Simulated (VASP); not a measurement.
Data:

```
CELL_PARAMETERS angstrom
      0.00000     2.17875     2.17875
      2.17875     0.00000     2.17875
      2.17875     2.17875     0.00000
ATOMIC_POSITIONS crystal
  N  0.50000 0.50000 0.50000
  W  0.00000 0.00000 0.00000
```

Computed with PBE GGA, VASP's PBE PAW potentials (set 64) (plane waves; VASP 6.6.1). Numerical set-up: 500 eV cut-off, Gaussian smearing of 0.050 eV, potentials N W_sv.

Q: Give the energies of bands 6 to 12 at the high-symmetry points, in eV from the Fermi level.

A: 
```tsv
band	Γ	X	U	L	W
6	-4.01	-7.18	-8.20	-10.86	-7.91
7	-4.01	-6.14	-7.35	-8.06	-7.32
8	-4.01	-4.96	-6.63	-8.06	-7.32
9	-3.05	-4.96	-2.89	0.64	-0.91
10	-3.05	0.71	1.19	0.64	-0.91
11	-3.05	2.05	1.45	1.11	2.06
12	-1.14	2.05	3.34	3.60	2.83
```

It has no gap at this level: it comes out as a metal or semimetal.

The structure comes from a measured WN entry (Fm-3m) of the Crystallography Open Database, whose conditions weren't checked. It was relaxed first, which changed the volume by +17 %. The electron count is odd and the run is not spin-polarised, which forces a metal. VASP warned that the highest band is occupied, so more bands are needed.
